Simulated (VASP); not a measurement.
# LuP (P4/nmm) in VASP: notebook, part 2 of 2

VASP 6.6.1. Earlier steps stand in the parts before.

## (4) Single point, PBEsol

This run uses another cell than the first one, of 18.54 Å³/atom, 1.021 times its volume.

INCAR

```
SYSTEM = LuP
PREC = Accurate ; ENCUT = 520
EDIFF = 1E-6 ; ISMEAR = 0
SIGMA = 0.05 ; LREAL = .False.
LASPH = .True. ; NELM = 100
ALGO = Normal ; ISIF = 2
LWAVE = .False. ; LCHARG = .False.
GGA = PS ; NBANDS = 38
```

KPOINTS

```
regular mesh
0
Gamma
  6 6 10
  0 0 0
```

POSCAR

```
LuP
1.0
    4.7502165464      0.0000000000      0.0000000000
    0.0000000000      4.7502165464      0.0000000000
    0.0000000000      0.0000000000      3.2871497970
Lu P
2 2
Direct
    0.5000000000      0.0000000000      0.4283076110
    0.0000000000      0.5000000000      0.5716923890
    0.0000000000      0.0000000000      0.0000000000
    0.5000000000      0.5000000000      0.0000000000
```

Potentials or basis: VASP PAW PBE potentials, release 64 (Lu, P).

On the command line:

```sh
cat potpaw_PBE.64/Lu/POTCAR potpaw_PBE.64/P/POTCAR > POTCAR
mpirun -np 1 vasp_std > vasp.out
```

OUTCAR:

```text
SYSTEM = LuP
   PREC = Accurate
   ENCUT = 520
   EDIFF = 1E-6
   ISMEAR = 0
   LREAL = .False.
   LASPH = .True.
   NELM = 100
   ISIF = 2
   GGA = PS

 ion  position               nearest neighbor table
   1  0.500  0.000  0.428-   3 2.76   4 2.76   4 2.76   3 2.76   4 3.03   3 3.03   3 3.03   4 3.03
                             2 3.39   2 3.39   2 3.39   2 3.39
   2  0.000  0.500  0.572-   3 2.76   4 2.76   3 2.76   4 2.76   3 3.03   3 3.03   4 3.03   4 3.03
                             1 3.39   1 3.39   1 3.39   1 3.39
   3  0.000  0.000  0.000-   1 2.76   2 2.76   2 2.76   1 2.76   2 3.03   2 3.03   1 3.03   1 3.03

   4  0.500  0.500  0.000-   1 2.76   2 2.76   1 2.76   2 2.76   2 3.03   1 3.03   2 3.03   1 3.03

  LATTYP: Found a simple tetragonal cell.
 ALAT       =     4.7502165464
 C/A-ratio  =     0.6919999888

  Lattice vectors:

 A1 = (   4.7502165464,   0.0000000000,   0.0000000000)
 A2 = (   0.0000000000,   4.7502165464,   0.0000000000)
 A3 = (   0.0000000000,   0.0000000000,   3.2871497970)

Analysis of symmetry for initial positions (statically):
=====================================================================
 Subroutine PRICEL returns:
 Original cell was already a primitive cell.

 Routine SETGRP: Setting up the symmetry group for a
[... 180 lines left out ...]
 fundamental gap:      0.0360696906
 Fermi energy:         5.5806053463

 k-point     1 :       0.0000    0.0000    0.0000
  band No.  band energies     occupation
      1     -50.5015      2.00000
      2     -50.4744      2.00000
      3     -21.3763      2.00000
      4     -21.3763      2.00000
      5     -21.0714      2.00000
      6     -21.0714      2.00000
[... 973 lines left out ...]
     37      11.3233      0.00000
     38      11.3779      0.00000

 [... further k-points ...]

------------------------ aborting loop because EDIFF is reached ----------------------------------------

  FORCE on cell =-STRESS in cart. coord.  units (eV):
  Direction    XX          YY          ZZ          XY          YZ          ZX
  --------------------------------------------------------------------------------------
  -------------------------------------------------------------------------------------
  Total        1.0695853      1.0695853      1.0814434      0.0000000      0.0000000      0.0000000
  in kB       23.1036024     23.1036024     23.3597433      0.0000000      0.0000000      0.0000000
  external PRESSURE =      23.1889827 kB  Pullay stress =       0.0000000 kB

 VOLUME and BASIS-vectors are now :
 -----------------------------------------------------------------------------
  energy-cutoff  :      520.00
  volume of cell :       74.17
      direct lattice vectors                 reciprocal lattice vectors
     4.750216546  0.000000000  0.000000000     0.210516719  0.000000000  0.000000000
     0.000000000  4.750216546  0.000000000     0.000000000  0.210516719  0.000000000
     0.000000000  0.000000000  3.287149797     0.000000000  0.000000000  0.304214916

 POSITION                                       TOTAL-FORCE (eV/Angst)
 -----------------------------------------------------------------------------------
      2.37511      0.00000      1.40791         0.000000      0.000000      0.010012
      0.00000      2.37511      1.87924         0.000000      0.000000     -0.010012
      0.00000      0.00000      0.00000         0.000000     -0.000000      0.000000
      2.37511      2.37511      0.00000         0.000000      0.000000      0.000000
 -----------------------------------------------------------------------------------
    total drift:                                0.000000      0.000000      0.000000

  FREE ENERGIE OF THE ION-ELECTRON SYSTEM (eV)
  ---------------------------------------------------
  free  energy   TOTEN  =       -25.6102330337 eV

  energy  without entropy=      -25.6081917342  energy(sigma->0) =      -25.60921238
```

stdout:

```text
POSCAR found type information on POSCAR LuP
 POSCAR found :  2 types and       4 ions
 scaLAPACK will be used
 -----------------------------------------------------------------------------
|                                                                             |
|                                                                             |
|     You enforced a specific xc type in the INCAR file but a different       |
|     I HOPE YOU KNOW WHAT YOU ARE DOING!                                     |
|                                                                             |
 -----------------------------------------------------------------------------

 LDA part: xc-table for (Slater+PW92), standard interpolation
 POSCAR, INCAR and KPOINTS ok, starting setup
 FFT: planning ... GRIDC
 FFT: planning ... GRID_SOFT
 FFT: planning ... GRID
 WAVECAR not read
 entering main loop
```

It took 4.6 min on 1 thread of AMD EPYC 7R43 (Zen 3), shared host; peak memory 0.23 GiB.

What came out:

| Property | Result |
| --- | --- |
| Free energy | -25.6102 eV |
| Pressure | 2.3 GPa |
| Largest force | 0.010 eV/Å |
| Band gap on the k mesh | none (metal or under the smearing width) |

Forces in eV/Å, atoms in the order of the input:
```
Lu   0.000  0.000  0.010
Lu   0.000  0.000 -0.010
P    0.000  0.000  0.000
P    0.000  0.000  0.000
```

Levels at points of the mesh, in eV from the Fermi level:
| k point | band 28 | band 29 | band 30 | band 31 | band 32 | band 33 |
| --- | --- | --- | --- | --- | --- | --- |
| (0.00, 0.00, 0.00) | -0.96 | -0.71 | 0.14 | 0.14 | 0.74 | 1.39 |
| (0.50, 0.00, 0.00) | -2.86 | -0.32 | -0.32 | 1.08 | 1.08 | 2.94 |
| (0.50, 0.50, 0.00) | -1.23 | -0.46 | -0.46 | 0.49 | 0.49 | 3.92 |
| (0.00, 0.00, 0.50) | -4.67 | -1.13 | -1.13 | 0.72 | 3.77 | 3.77 |
| (0.50, 0.00, 0.50) | -3.38 | -1.35 | -1.35 | 1.41 | 1.41 | 1.86 |
| (0.50, 0.50, 0.50) | -3.42 | -1.16 | -1.16 | 0.85 | 0.85 | 2.19 |

Caveat: the PAW data sets were made with another functional, which shifts forces and pressure a little. The run has no spin-orbit coupling, so splittings on Lu are missing.

## (5) Summary

| task | cell | cutoff (eV) | gap on the mesh (eV) | pressure (GPa) | largest force (eV/Å) |
| --- | --- | --- | --- | --- | --- |
| single point | P4/nmm, 18.16 Å³/atom | 520 | none | 4.4 | 0.01 |
| relaxation of shape and atoms at fixed volume | relaxed at fixed volume | 600 | none | 4.4 | 0.01 |
| single point | P4/nmm, 18.54 Å³/atom | 520 | none | 2.3 | 0.01 |

Alike in all rows: level PBEsol; potentials or basis VASP PAW PBE potentials, release 64 (Lu, P); no spin polarisation; k mesh 6 × 6 × 10; smearing gaussian 0.05 eV.

Caveats: the PAW data sets were made with another functional, which shifts forces and pressure a little.

Total energies depend on the potentials used, so only differences within one code and one set of settings carry meaning.
